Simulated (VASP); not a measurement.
# Ta3Rh (Pm-3m) in VASP: further runs

Ta3Rh is run at these levels: PBEsol; tasks: single point, relaxation of cell and atoms.

Everything below comes from runs of VASP 6.6.1. Logs are shortened: lines on timing, memory, paths and dates and some standing lists are left out, and cuts for length are marked.

**1. The cell of the first run**

The structure is cubic, space group Pm-3m (No. 221). The conventional cell has a = 4.059 Å, b = 4.059 Å, c = 4.059 Å, α = 90.00°, β = 90.00°, γ = 90.00°. Within 3.8 Å of Rh (site symmetry m-3m) lie 12 Ta at 2.87 Å. Within 3.8 Å of Ta (site symmetry 4/mmm) lie 4 Rh at 2.87 Å and 8 Ta at 2.87 Å.

**2. Single point, PBEsol**

INCAR

```
PREC = Accurate ; ENCUT = 500
EDIFF = 1E-6 ; ISMEAR = -1
SIGMA = 0.05 ; LREAL = False
LASPH = True ; NELM = 120
ALGO = Normal ; ISIF = 2
LWAVE = False ; LCHARG = True
GGA = PS ; LELF = True
LVHAR = True ; NBANDS = 32
GGA_COMPAT = False
```

KPOINTS

```
regular mesh
0
Gamma
  5 5 5
```

POSCAR

```
Ta3Rh
1.0
    4.0593106695      0.0000000000      0.0000000000
    0.0000000000      4.0593106695      0.0000000000
    0.0000000000      0.0000000000      4.0593106695
Rh Ta
1 3
Direct
    0.0000000000      0.0000000000      0.0000000000
    0.0000000000      0.5000000000      0.5000000000
    0.5000000000      0.0000000000      0.5000000000
    0.5000000000      0.5000000000      0.0000000000
```

Potentials or basis: VASP PAW PBE potentials, release 64 (Rh_pv, Ta_pv).

Command:

```bash
$ cat potpaw_PBE.64/Rh_pv/POTCAR potpaw_PBE.64/Ta_pv/POTCAR > POTCAR
$ mpirun -np 1 vasp_std > vasp.out
```

OUTCAR:

```text
PREC = Accurate
   ENCUT = 500
   EDIFF = 1E-6
   ISMEAR = -1
   LREAL = False
   LASPH = True
   NELM = 120
   ISIF = 2
   GGA = PS

 ion  position               nearest neighbor table
   1  0.000  0.000  0.000-   2 2.87   3 2.87   4 2.87   2 2.87   3 2.87   2 2.87   4 2.87   2 2.87
                             3 2.87   4 2.87   3 2.87   4 2.87
   2  0.000  0.500  0.500-   1 2.87   3 2.87   4 2.87   1 2.87   4 2.87   1 2.87   3 2.87   1 2.87
                             3 2.87   4 2.87   4 2.87   3 2.87
   3  0.500  0.000  0.500-   1 2.87   2 2.87   4 2.87   1 2.87   4 2.87   2 2.87   4 2.87   4 2.87
                             1 2.87   2 2.87   1 2.87   2 2.87
   4  0.500  0.500  0.000-   1 2.87   2 2.87   3 2.87   2 2.87   3 2.87   1 2.87   3 2.87   3 2.87
                             1 2.87   2 2.87   2 2.87   1 2.87

  LATTYP: Found a simple cubic cell.
 ALAT       =     4.0593106695

  Lattice vectors:

 A1 = (   4.0593106695,   0.0000000000,   0.0000000000)
 A2 = (   0.0000000000,   4.0593106695,   0.0000000000)
 A3 = (   0.0000000000,   0.0000000000,   4.0593106695)

Analysis of symmetry for initial positions (statically):
=====================================================================
 Subroutine PRICEL returns:
 Original cell was already a primitive cell.

 Routine SETGRP: Setting up the symmetry group for a
 simple cubic supercell.

 Subroutine GETGRP returns: Found 48 space group operations
 (whereof 48 operations were pure point group operations)
 out of a pool of 48 trial point group operations.

The static configuration has the point symmetry O_h .

Analysis of symmetry for dynamics (positions and initial velocities):
=====================================================================
 Subroutine PRICEL returns:
 Original cell was already a primitive cell.

 Routine SETGRP: Setting up the symmetry group for a
 simple cubic supercell.

 Subroutine GETGRP returns: Found 48 space group operations
 (whereof 48 operations were pure point group operations)
 out of a pool of 48 trial point group operations.

The dynamic configuration has the point symmetry O_h .

 Subroutine INISYM returns: Found 48 space group operations
 (whereof 48 operations are pure point group operations),
 and found     1 'primitive' translations

----------------------------------------------------------------------------------------

                                     Primitive cell

  volume of cell :      66.8893

  direct lattice vectors                    reciprocal lattice vectors
     4.059310670  0.000000000  0.000000000     0.246347245  0.000000000  0.000000000
     0.000000000  4.059310670  0.000000000     0.000000000  0.246347245  0.000000000
     0.000000000  0.000000000  4.059310670     0.000000000  0.000000000  0.246347245

  length of vectors
     4.059310670  4.059310670  4.059310670     0.246347245  0.246347245  0.246347245

  position of ions in fractional coordinates (direct lattice)
     0.000000000  0.000000000  0.000000000
     0.000000000  0.500000000  0.500000000
     0.500000000  0.000000000  0.500000000
     0.500000000  0.500000000  0.000000000

  ion indices of the primitive-cell ions
   primitive index   ion index
                 1           1
                 2           2
                 3           3
                 4           4

----------------------------------------------------------------------------------------

 KPOINTS: regular mesh

Automatic generation of k-mesh.
 Grid dimensions read from file:
 generate k-points for:    5    5    5

 Generating k-lattice:

  Cartesian coordinates                     Fractional coordinates (reciprocal lattice)
     0.049269449  0.000000000  0.000000000     0.200000000  0.000000000  0.000000000
     0.000000000  0.049269449  0.000000000     0.000000000  0.200000000  0.000000000
     0.000000000  0.000000000  0.049269449     0.000000000  0.000000000  0.200000000

  Length of vectors
     0.049269449  0.049269449  0.049269449

  Shift w.r.t. Gamma in fractional coordinates (k-lattice)
     0.000000000  0.000000000  0.000000000

 Subroutine IBZKPT returns following result:
 ===========================================

 Found     10 irreducible k-points:

 Following reciprocal coordinates:
            Coordinates               Weight
  0.000000  0.000000  0.000000      1.000000
  0.200000  0.000000  0.000000      6.000000
  0.400000  0.000000  0.000000      6.000000
  0.200000  0.200000  0.000000     12.000000
  0.400000  0.200000  0.000000     24.000000
  0.400000  0.400000  0.000000     12.000000
  0.200000  0.200000  0.200000      8.000000
  0.400000  0.200000  0.200000     24.000000
  0.400000  0.400000  0.200000     24.000000
  0.400000  0.400000  0.400000      8.000000
   k-points           NKPTS =     10   k-points in BZ     NKDIM =     10   number of bands    NBANDS=     32
   number of dos      NEDOS =    301   number of ions     NIONS =      4
   total plane-waves  NPLWV =  27000
   dimension x,y,z NGX =    30 NGY =   30 NGZ =   30
   dimension x,y,z NGXF=    60 NGYF=   60 NGZF=   60
   ions per type =               1   3
   NGX,Y,Z   is equivalent  to a cutoff of  12.29, 12.29, 12.29 a.u.
   NGXF,Y,Z  is equivalent  to a cutoff of  24.57, 24.57, 24.57 a.u.
 SYSTEM =  unknown system
   PREC   = accura    normal or accurate (medium, high low for compatibility)
   ISTART =      0    job   : 0-new  1-cont  2-samecut
   ICHARG =      2    charge: 1-file 2-atom 10-const
   ISPIN  =      1    spin polarized calculation?
   LNONCOLLINEAR =      F non collinear calculations
   LSORBIT =      F    spin-orbit coupling
   LASPH  =      T    aspherical Exc in radial PAW
   ENCUT  =  500.0 eV  36.75 Ry    6.06 a.u.   7.40  7.40  7.40*2*pi/ulx,y,z
   NELM   =    120;   NELMIN=  2; NELMDL= -5     # of ELM steps
   EDIFF  = 0.1E-05   stopping-criterion for ELM
   LREAL  =      F    real-space projection
   EDIFFG = 0.1E-04   stopping-criterion for IOM
   NSW    =      0    number of steps for IOM
   IBRION =     -1    ionic relax: 0-MD 1-quasi-New 2-CG
   NFREE  =      0    steps in history (QN), initial steepest desc. (CG)
   ISIF   =      2    stress and relaxation
   ISYM   =      2    0-nonsym 1-usesym 2-fastsym
   POTIM  = 0.5000    time-step for ionic-motion
   TEBEG  =    0.0;   TEEND  =   0.0 temperature during run
   PSTRESS=    0.0 pullay stress
   NELECT =      48.0000    total number of electrons
   NUPDOWN=      -1.0000    fix difference up-down
   EMIN   =  10.00;   EMAX   =-10.00  energy-range for DOS
   EFERMI =   0.00;   METHOD = LEGACY
   ISMEAR =    -1;   SIGMA  =   0.05  broadening in eV -4-tet -1-fermi 0-gaus
   EFERMI_NEDOS =   21; number of points for ismear=-14 and -15
   IALGO  =     38    algorithm
   IMIX   =      4    mixing-type and parameters
     AMIX     =   0.40;   BMIX     =  1.00
     AMIX_MAG =   1.60;   BMIX_MAG =  1.00
  volume/ion in A,a.u.               =      16.72       112.85
  Fermi-wavevector in a.u.,A,eV,Ry     =   1.465670  2.769715 29.227891  2.148189
  Thomas-Fermi vector in A             =   2.581499
   LORBIT       =      0    0 simple, 1 ext, 2 COOP (PROOUT), +10 PAW based schemes
   GGA     = PS    functional components
   LHFCALC =     F    Hartree Fock is set to
   AEXX    =    0.0000 exact exchange contribution
   IVDW    =     0    specifies the selected vdW correction
   LEPSILON=     F    determine dielectric tensor
   LRPA    =     F    only Hartree local field effects (RPA)
 non-spin polarized calculation
  energy-cutoff  :      500.00
  volume of cell :       66.89
 maximum number of plane-waves:      1743
 NGX is ok and might be reduce to    30
   NGX = 15   NGY = 15   NGZ = 15

 number of electron      48.0000020 magnetization

 Free energy of the ion-electron system (eV)
  ---------------------------------------------------
  ext. energy  EPLUGINS =         0.00000000
  ---------------------------------------------------
  free energy    TOTEN  =       -46.05160667 eV

  energy without entropy =      -46.00636685  energy(sigma->0) =      -46.02898676

 E-fermi :   6.9223     XC(G=0): -13.1013

 val. band max:        6.8755524115   @ k =   0.4000   0.2000   0.2000
 cond. band min:       6.9491250848   @ k =   0.4000   0.2000   0.2000
 fundamental gap:      0.0735726733
 Fermi energy:         6.9222775845

 k-point     1 :       0.0000    0.0000    0.0000
  band No.  band energies     occupation
      1     -39.3029      2.00000
      2     -39.3029      2.00000
      3     -39.3029      2.00000
      4     -27.4563      2.00000
      5     -27.4563      2.00000
      6     -27.4563      2.00000
[... 24 lines left out ...]
     31      12.1768      0.00000
     32      12.1768      0.00000

 k-point     2 :       0.2000    0.0000    0.0000
  band No.  band energies     occupation
      1     -39.3030      2.00000
      2     -39.3025      2.00000
      3     -39.3025      2.00000
      4     -27.4073      2.00000
      5     -27.4073      2.00000
      6     -27.3790      2.00000
[... 24 lines left out ...]
     31      11.5072      0.00000
     32      11.8496      0.00000

 k-point     3 :       0.4000    0.0000    0.0000
  band No.  band energies     occupation
      1     -39.3033      2.00000
      2     -39.3018      2.00000
      3     -39.3018      2.00000
      4     -27.3055      2.00000
      5     -27.3055      2.00000
      6     -27.1685      2.00000
[... 24 lines left out ...]
     31      10.0408      0.00000
     32      10.9470      0.00000

 k-point     4 :       0.2000    0.2000    0.0000
  band No.  band energies     occupation
      1     -39.3036      2.00000
      2     -39.3023      2.00000
      3     -39.3021      2.00000
      4     -27.4420      2.00000
      5     -27.3559      2.00000
      6     -27.2457      2.00000
[... 164 lines left out ...]
     31      10.9280      0.00000
     32      11.3504      0.00000

 k-point     9 :       0.4000    0.4000    0.2000
  band No.  band energies     occupation
      1     -39.3054      2.00000
      2     -39.3050      2.00000
      3     -39.3026      2.00000
      4     -27.5495      2.00000
      5     -27.3490      2.00000
      6     -27.2011      2.00000
[... 24 lines left out ...]
     31      11.0714      0.00000
     32      11.3718      0.00000

 k-point    10 :       0.4000    0.4000    0.4000
  band No.  band energies     occupation
      1     -39.3062      2.00000
      2     -39.3062      2.00000
      3     -39.3055      2.00000
      4     -27.7074      2.00000
      5     -27.3485      2.00000
      6     -27.3385      2.00000
[... 24 lines left out ...]
     31      11.6021      0.00000
     32      11.6139      0.00000

------------------------ aborting loop because EDIFF is reached ----------------------------------------

  FORCE on cell =-STRESS in cart. coord.  units (eV):
  Direction    XX          YY          ZZ          XY          YZ          ZX
  --------------------------------------------------------------------------------------
  -------------------------------------------------------------------------------------
  Total        0.0729858      0.0729858      0.0729858      0.0000000      0.0000000      0.0000000
  in kB        1.7482039      1.7482039      1.7482039      0.0000000      0.0000000      0.0000000
  external PRESSURE =       1.7482039 kB  Pullay stress =       0.0000000 kB

 VOLUME and BASIS-vectors are now :
 -----------------------------------------------------------------------------
  energy-cutoff  :      500.00
  volume of cell :       66.89
      direct lattice vectors                 reciprocal lattice vectors
     4.059310670  0.000000000  0.000000000     0.246347245  0.000000000  0.000000000
     0.000000000  4.059310670  0.000000000     0.000000000  0.246347245  0.000000000
     0.000000000  0.000000000  4.059310670     0.000000000  0.000000000  0.246347245

 POSITION                                       TOTAL-FORCE (eV/Angst)
 -----------------------------------------------------------------------------------
      0.00000      0.00000      0.00000         0.000000      0.000000      0.000000
      0.00000      2.02966      2.02966         0.000000      0.000000      0.000000
      2.02966      0.00000      2.02966         0.000000      0.000000      0.000000
      2.02966      2.02966      0.00000         0.000000      0.000000      0.000000
 -----------------------------------------------------------------------------------
    total drift:                                0.000000      0.000000     -0.000000

  FREE ENERGIE OF THE ION-ELECTRON SYSTEM (eV)
  ---------------------------------------------------
  free  energy   TOTEN  =       -46.0516066681 eV

  energy  without entropy=      -46.0063668526  energy(sigma->0) =      -46.02898676
```

Run time: 40 s. Hardware: 1 thread of Intel Xeon 8259CL, shared host; peak memory 0.17 GiB.

Results:

- Free energy: -46.0516 eV
- Pressure: 0.2 GPa
- Band gap on the k mesh: zero (band 24 reaches 8.18 eV, above the bottom of band 25 at 6.31 eV)

Levels at points of the mesh, in eV from the Fermi level:
```tsv
k point	band 20	band 21	band 22	band 23	band 24	band 25	band 26	band 27	band 28	band 29
(0.00, 0.00, 0.00)	-0.75	-0.75	-0.75	1.13	1.13	3.37	3.37	3.37	4.35	4.35
```

Caveat: the PAW data sets were made with another functional, which shifts forces and pressure a little; spin-orbit coupling is left out, which moves the levels of the heavy elements.

**3. Single point, PBEsol**

This run uses another cell than the first one, of 16.36 Å³/atom, 0.978 times its volume.

INCAR

```
SYSTEM = Ta3Rh
PREC     = Accurate       ! precision mode
ENCUT    = 500            ! plane-wave cutoff, eV
EDIFF    = 1E-6           ! SCF threshold, eV
ISMEAR   = -1             ! smearing method
SIGMA    = 0.05           ! smearing width, eV
LREAL    = .FALSE.        ! projectors in reciprocal space
LASPH    = .TRUE.         ! aspherical terms in the spheres
NELM     = 120            ! most SCF steps
ALGO     = Normal         ! electronic algorithm
ISIF     = 2              ! what is computed and relaxed
LWAVE    = .FALSE.        ! write WAVECAR
LCHARG   = .FALSE.        ! write CHGCAR
GGA      = PS             ! functional
NBANDS   = 32             ! bands
GGA_COMPAT= .FALSE.
```

KPOINTS

```
regular mesh
0
G
  6 6 6
  0 0 0
```

POSCAR

```
Ta3Rh
1.0
    4.0294958153      0.0000000000      0.0000000000
    0.0000000000      4.0294958153      0.0000000000
    0.0000000000      0.0000000000      4.0294958153
Rh Ta
1 3
Direct
    0.0000000000      0.0000000000      0.0000000000
    0.0000000000      0.5000000000      0.5000000000
    0.5000000000      0.0000000000      0.5000000000
    0.5000000000      0.5000000000      0.0000000000
```

Potentials or basis: VASP PAW PBE potentials, release 64 (Rh_pv, Ta_pv).

Command:

```bash
$ cat potpaw_PBE.64/Rh_pv/POTCAR potpaw_PBE.64/Ta_pv/POTCAR > POTCAR
$ mpirun -np 1 vasp_std > vasp.out
```

Run time: 65 s. Hardware: 1 thread of Intel Xeon 8259CL, shared host; peak memory 0.19 GiB.

It converged, with:

| Property | Result |
| --- | --- |
| Free energy | -45.9992 eV |
| Pressure | 4.9 GPa |
| Band gap on the k mesh | zero (band 24 reaches 8.43 eV, above the bottom of band 25 at 6.06 eV) |

Levels at points of the mesh, in eV from the Fermi level:
| k point | band 20 | band 21 | band 22 | band 23 | band 24 | band 25 | band 26 | band 27 | band 28 | band 29 |
| --- | --- | --- | --- | --- | --- | --- | --- | --- | --- | --- |
| (0.00, 0.00, 0.00) | -0.86 | -0.86 | -0.86 | 1.11 | 1.11 | 3.40 | 3.40 | 3.40 | 4.39 | 4.39 |
| (0.50, 0.00, 0.00) | -2.26 | -1.70 | -1.44 | -1.44 | 0.81 | 1.03 | 1.03 | 1.53 | 2.00 | 2.47 |
| (0.50, 0.50, 0.00) | -1.84 | -1.79 | -1.67 | -1.29 | -1.17 | -1.17 | 1.47 | 1.47 | 1.92 | 1.92 |
| (0.50, 0.50, 0.50) | -1.25 | -1.25 | 0.15 | 0.15 | 0.15 | 0.89 | 0.89 | 0.89 | 1.35 | 3.86 |

Caveat: the PAW data sets were made with another functional, which shifts forces and pressure a little; spin-orbit coupling is left out, which moves the levels of the heavy elements.

(Continued in part 2 of 3.)
